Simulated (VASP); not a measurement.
The input files of a VASP run:

**INCAR**
```
SYSTEM = Si
PREC = Accurate
ENCUT = 400
EDIFF = 1E-6
NELM = 100
ALGO = Normal
LREAL = .FALSE.
LASPH = .TRUE.
ISMEAR = 0
SIGMA = 0.05
GGA = PE
LWAVE = .FALSE.
LCHARG = .FALSE.
ISIF = 2
IBRION = 2
NSW = 40
EDIFFG = -0.01
```

### POSCAR
```
Si
1
    0.0000000000     2.7155000000     2.7155000000
    2.7155000000     0.0000000000     2.7155000000
    2.7155000000     2.7155000000     0.0000000000
Si
2
Selective dynamics
Direct
 -0.0128889707   0.0128889707   0.0313017860 F F F
  0.2500000000   0.2500000000   0.2500000000 F F F
```

### KPOINTS
```
Automatic mesh
0
Gamma
6 6 6
0 0 0
```

POTCAR, in this order: Si (PBE.64 set). Program: vasp_std.

What VASP printed:

**standard output**
```
 POSCAR found type information on POSCAR Si
 POSCAR found :  1 types and       2 ions
 Reading from existing POTCAR
 Reading from existing POTCAR
 LDA part: xc-table for (Slater+PW92), standard interpolation
 POSCAR, INCAR and KPOINTS ok, starting setup
 WAVECAR not read
 entering main loop
       N       E                     dE             d eps       ncg     rms          rms(c)
DAV:   1     0.508886032555E+01    0.50889E+01   -0.28414E+03  1792   0.625E+02
DAV:   2    -0.106821061429E+02   -0.15771E+02   -0.15267E+02  2712   0.757E+01
DAV:   3    -0.108924892608E+02   -0.21038E+00   -0.21034E+00  2240   0.110E+01
DAV:   4    -0.108934654784E+02   -0.97622E-03   -0.97622E-03  2912   0.821E-01
DAV:   5    -0.108934660303E+02   -0.55186E-06   -0.55160E-06  2288   0.178E-02    0.492E+00
DAV:   6    -0.107642192138E+02    0.12925E+00   -0.85797E-02  2120   0.155E+00    0.300E+00
DAV:   7    -0.107062880837E+02    0.57931E-01   -0.15777E-01  2136   0.223E+00    0.206E-01
DAV:   8    -0.107073600452E+02   -0.10720E-02   -0.36608E-03  2128   0.490E-01    0.850E-02
DAV:   9    -0.107076053659E+02   -0.24532E-03   -0.27900E-04  2424   0.115E-01    0.578E-02
DAV:  10    -0.107076533367E+02   -0.47971E-04   -0.39606E-05  2256   0.483E-02    0.707E-03
DAV:  11    -0.107076577039E+02   -0.43671E-05   -0.53083E-06  2400   0.172E-02    0.329E-03
DAV:  12    -0.107076581273E+02   -0.42349E-06   -0.63815E-07  1888   0.635E-03
   1 F= -.10707658E+02 E0= -.10707643E+02  d E =-.107077E+02
 curvature:   0.00 expect dE= 0.000E+00 dE for cont linesearch  0.000E+00
 trial: gam= 0.00000 g(F)=  0.000E+00 g(S)=  0.000E+00 ort = 0.000E+00 (trialstep = 0.100E+01)
 search vector abs. value=  0.100E-09
 reached required accuracy - stopping structural energy minimisation
```

**OUTCAR**
```
------------------------ aborting loop because EDIFF is reached ----------------------------------------
  FORCE on cell =-STRESS in cart. coord.  units (eV):
  Direction    XX          YY          ZZ          XY          YZ          ZX
  --------------------------------------------------------------------------------------
  Total        0.4587018      0.6977660      0.7359016      0.1291562      1.2525902      0.5034389
  in kB       18.3510794     27.9152159     29.4408877      5.1670951     50.1118197     20.1408561
  external PRESSURE =      25.2357277 kB  Pullay stress =       0.0000000 kB
  volume of cell :       40.05
      direct lattice vectors                 reciprocal lattice vectors
     0.000000000  2.715500000  2.715500000    -0.184128153  0.184128153  0.184128153
     2.715500000  0.000000000  2.715500000     0.184128153 -0.184128153  0.184128153
     2.715500000  2.715500000  0.000000000     0.184128153  0.184128153 -0.184128153
 POSITION                                       TOTAL-FORCE (eV/Angst)
 -----------------------------------------------------------------------------------
      0.12000      2.76550      2.71550        -1.560122     -0.671918     -0.231594
      1.35775      1.35775      1.35775         1.560122      0.671918      0.231594
 -----------------------------------------------------------------------------------
    total drift:                                0.000000      0.000000      0.000000
  FREE ENERGIE OF THE ION-ELECTRON SYSTEM (eV)
  ---------------------------------------------------
  free  energy   TOTEN  =       -10.7076581273 eV

  energy  without entropy=      -10.7076276249  energy(sigma->0) =      -10.70764288

 reached required accuracy - stopping structural energy minimisation
```
(Selected blocks of OUTCAR.)

The run ends quietly. Is anything wrong with it?

The cause: selective dynamics freezes every atom. The run ends without an error. Against the sound run, the energy per atom (σ→0) rises by 0.057 eV/atom; the pressure goes up by 0.53 GPa; the largest force increases by 1.708 eV/Å; the band gap decreases by 0.70 eV. To mend it, correct POSCAR.
POSCAR:
```
Si
1
    0.0000000000     2.7155000000     2.7155000000
    2.7155000000     0.0000000000     2.7155000000
    2.7155000000     2.7155000000     0.0000000000
Si
2
Direct
 -0.0128889707   0.0128889707   0.0313017860
  0.2500000000   0.2500000000   0.2500000000
```
The mended run (PBE GGA, plane waves, VASP's PBE PAW potentials (set 64)) converges, and its OSZICAR ends with
```
   6 F= -.10820771E+02 E0= -.10820771E+02  d E =-.214951E-02
```

The compound is Si in the diamond structure. The cell was not relaxed at this level, atoms are displaced from their ideal sites.
